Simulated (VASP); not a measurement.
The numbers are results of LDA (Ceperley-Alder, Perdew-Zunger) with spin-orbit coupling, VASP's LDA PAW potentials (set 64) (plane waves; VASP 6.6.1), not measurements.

VASP ran on this input.

### INCAR
```
SYSTEM = CsBr
PREC = Accurate
ENCUT = 400
EDIFF = 1E-6
NELM = 100
ALGO = Normal
LREAL = .FALSE.
LASPH = .TRUE.
ISMEAR = 0
SIGMA = 0.05
LMAXMIX = 4
LWAVE = .FALSE.
LCHARG = .FALSE.
LSORBIT = .TRUE.
MAGMOM = 0 0 0 0 0 0
GGA_COMPAT = .FALSE.
```

**POSCAR**
```
CsBr
1.0
  4.1455202491   0.0000000000   0.0000000000
  0.0000000000   4.1455202491   0.0000000000
  0.0000000000   0.0000000000   4.1455202491
Cs Br
1 1
Direct
  0.0000000000   0.0000000000   0.0000000000
  0.5000000000   0.5000000000   0.5000000000
```

KPOINTS_OPT:
```
k-points along high-symmetry lines
8
Line-mode
Reciprocal
  0.000000   0.000000   0.000000 ! GAMMA
  0.000000   0.500000   0.000000 ! X

  0.000000   0.500000   0.000000 ! X
  0.500000   0.500000   0.000000 ! M

  0.500000   0.500000   0.000000 ! M
  0.000000   0.000000   0.000000 ! GAMMA

  0.000000   0.000000   0.000000 ! GAMMA
  0.500000   0.500000   0.500000 ! R

  0.500000   0.500000   0.500000 ! R
  0.000000   0.500000   0.000000 ! X

  0.500000   0.500000   0.500000 ! R
  0.500000   0.500000   0.000000 ! M
```

File KPOINTS:
```
Automatic mesh
0
Gamma
6 6 6
0 0 0
```

POTCAR, in this order: Cs_sv Br (LDA.64 set). Program: vasp_ncl.

The run wrote:

File OUTCAR:
```
 ion  position               nearest neighbor table
   1  0.000  0.000  0.000-
   2  0.500  0.500  0.500-
  LATTYP: Found a simple cubic cell.
 ALAT       =     4.1455202491
 Subroutine PRICEL returns:
 Original cell was already a primitive cell.
 Subroutine GETGRP returns: Found 48 space group operations
The static configuration has the point symmetry O_h .
The dynamic configuration has the point symmetry O_h .
The overall configuration has the point symmetry O_h .
 Subroutine INISYM returns: Found 48 space group operations
 Subroutine IBZKPT returns following result:
 Found     20 irreducible k-points:

 Following reciprocal coordinates:
            Coordinates               Weight
  0.000000  0.000000  0.000000      1.000000
  0.166667  0.000000  0.000000      6.000000
  0.333333  0.000000  0.000000      6.000000
  0.500000  0.000000  0.000000      3.000000
  0.166667  0.166667  0.000000     12.000000
  0.333333  0.166667  0.000000     24.000000
  0.500000  0.166667  0.000000     12.000000
  0.333333  0.333333  0.000000     12.000000
...
```

OSZICAR:
```
       N       E                     dE             d eps       ncg     rms          rms(c)
DAV:   1     0.901246887386E+02    0.90125E+02   -0.57311E+03   960   0.931E+02
DAV:   2    -0.615831069922E-01   -0.90186E+02   -0.85995E+02  1432   0.180E+02
DAV:   3    -0.713622743911E+01   -0.70746E+01   -0.70497E+01  1240   0.567E+01
DAV:   4    -0.721042709031E+01   -0.74200E-01   -0.74184E-01  1128   0.690E+00
DAV:   5    -0.721109700419E+01   -0.66991E-03   -0.66986E-03  1208   0.642E-01    0.189E+00
DAV:   6    -0.700902956258E+01    0.20207E+00   -0.29758E-01  1056   0.303E+00    0.113E+00
DAV:   7    -0.697269903233E+01    0.36331E-01   -0.14784E-01  1208   0.204E+00    0.683E-01
DAV:   8    -0.697081858249E+01    0.18804E-02   -0.56809E-03  1160   0.497E-01    0.412E-01
DAV:   9    -0.696989380799E+01    0.92477E-03   -0.15502E-03  1160   0.302E-01    0.718E-02
DAV:  10    -0.696984555538E+01    0.48253E-04   -0.37303E-04  1128   0.103E-01    0.419E-02
DAV:  11    -0.696985454522E+01   -0.89898E-05   -0.42757E-05  1144   0.471E-02    0.413E-03
DAV:  12    -0.696985442230E+01    0.12292E-06   -0.12195E-06  1008   0.877E-03
   1 F= -.69698544E+01 E0= -.69698544E+01  d E =-.353210E-14  mag=    -0.0000     0.0000     0.0000
       N       E                     dE             ncg
       N       E                     dE             ncg
       N       E                     dE             ncg
```

File OUTCAR:
```
------------------------ aborting loop because EDIFF is reached ----------------------------------------
  FORCE on cell =-STRESS in cart. coord.  units (eV):
  Direction    XX          YY          ZZ          XY          YZ          ZX
  --------------------------------------------------------------------------------------
  Total        0.0015939      0.0015939      0.0015939     -0.0000000     -0.0000000      0.0000000
  in kB        0.0358452      0.0358452      0.0358452     -0.0000000     -0.0000000      0.0000000
  external PRESSURE =       0.0358452 kB  Pullay stress =       0.0000000 kB
  volume of cell :       71.24
      direct lattice vectors                 reciprocal lattice vectors
     4.145520249  0.000000000  0.000000000     0.241224247  0.000000000  0.000000000
     0.000000000  4.145520249  0.000000000     0.000000000  0.241224247  0.000000000
     0.000000000  0.000000000  4.145520249     0.000000000  0.000000000  0.241224247
 POSITION                                       TOTAL-FORCE (eV/Angst)
 -----------------------------------------------------------------------------------
      0.00000      0.00000      0.00000         0.000000      0.000000      0.000000
      2.07276      2.07276      2.07276         0.000000      0.000000      0.000000
 -----------------------------------------------------------------------------------
    total drift:                                0.000000      0.000000      0.000000
  FREE ENERGIE OF THE ION-ELECTRON SYSTEM (eV)
  ---------------------------------------------------
  free  energy   TOTEN  =        -6.9698544223 eV

  energy  without entropy=       -6.9698544223  energy(sigma->0) =       -6.96985442

 Ion:    1  E_soc:     -0.2980068

 Ion:    2  E_soc:     -0.0559148
```
(Selected blocks of OUTCAR.)

### OUTCAR
```
 val. band max:        0.3857554370   @ k =   0.0000   0.0000   0.0000

 cond. band min:       4.6892831324   @ k =   0.0000   0.0000   0.0000


 Fermi energy:         0.6358886799

 k-point     1 :       0.0000    0.0000    0.0000
  band No.  band energies     occupation
      1     -19.4665      1.00000
      2     -19.4665      1.00000
      3     -12.3740      1.00000
      4     -12.3740      1.00000
      5      -7.0903      1.00000
      6      -7.0903      1.00000
      7      -5.5036      1.00000
      8      -5.5036      1.00000
      9      -5.5036      1.00000
     10      -5.5036      1.00000
     11      -0.2167      1.00000
     12      -0.2167      1.00000
     13       0.3858      1.00000
     14       0.3858      1.00000
     15       0.3858      1.00000
     16       0.3858      1.00000
     17       4.6893      0.00000
     18       4.6893      0.00000
     19       4.6893      0.00000
     20       4.6893      0.00000
     21       4.7238      0.00000
     22       4.7238      0.00000
     23       9.4760      0.00000
     24       9.4760      0.00000

 k-point     2 :       0.1667    0.0000    0.0000
  band No.  band energies     occupation
      1     -19.4450      1.00000
      2     -19.4450      1.00000
      3     -12.3866      1.00000
      4     -12.3866      1.00000
      5      -7.1095      1.00000
      6      -7.1095      1.00000
      7      -5.5860      1.00000
      8      -5.5860      1.00000
      9      -5.4580      1.00000
     10      -5.4580      1.00000
     11      -0.4966      1.00000
     12      -0.4966      1.00000
     13       0.0658      1.00000
     14       0.0658      1.00000
     15       0.2951      1.00000
     16       0.2951      1.00000
     17       4.8869      0.00000
     18       4.8869      0.00000
     19       5.4072      0.00000
     20       5.4072      0.00000
     21       5.4961      0.00000
     22       5.4961      0.00000
     23       9.3034      0.00000
     24       9.3282      0.00000
...
```

The structure comes from a computed database's CsBr entry (Pm-3m); how it stands against other phases isn't given here. It was relaxed first, which changed the volume by -12 %.
